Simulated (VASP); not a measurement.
Given:

```
CdCsF3
1.0
    4.47484     0.00000     0.00000
    0.00000     4.47484     0.00000
    0.00000     0.00000     4.47484
Cs Cd F
1 1 3
Direct
  0.00000   0.00000   0.00000
  0.50000   0.50000   0.50000
  0.00000   0.50000   0.50000
  0.50000   0.00000   0.50000
  0.50000   0.50000   0.00000
```

All values below come from PBEsol GGA, VASP's PBE PAW potentials (set 64) (plane waves; VASP). Numerical set-up: 520 eV cut-off, 6×6×6 Γ-centred mesh, tetrahedra with Blöchl corrections, potentials Cs_sv Cd F.

Unless said otherwise, spin-orbit coupling is left out, though it shifts the bands of the heavy elements here.

Question: Tabulate the total density of states (states/eV per cell) against energy (eV; zero at the valence-band maximum or, without a gap, the Fermi level).

Answer: 
```
E (eV) | DOS (states/eV)
    -9.98 |  0.00
    -9.26 |  0.00
    -8.54 |  0.00
    -7.94 |  0.00
    -7.22 |  0.00
    -6.50 |  0.00
    -5.90 | ################### 6.23
    -5.18 | ############################## 9.82
    -4.46 | ## 0.49
    -3.74 | ### 1.05
    -3.02 | ####### 2.14
    -2.42 | #### 1.46
    -1.70 | ################### 6.30
    -0.98 | ############ 3.79
    -0.38 | ###### 1.97
     0.34 |  0.00
     1.06 |  0.00
     1.78 |  0.00
     2.50 |  0.00
     3.10 |  0.00
     3.82 |  0.15
     4.54 | # 0.30
     5.14 | ## 0.58
     5.86 | #### 1.24
     6.58 | ## 0.50
```
Each row is the density of states at that one energy, not an average over the interval, so narrow peaks between rows are missed and the rows don't add up to the electron count.
Within 2 eV below the valence-band maximum the largest weight inside VASP's projection spheres is F p.

The structure comes from a computed database's CsCdF3 entry (Pm-3m); how it stands against other phases isn't given here. It was relaxed first.
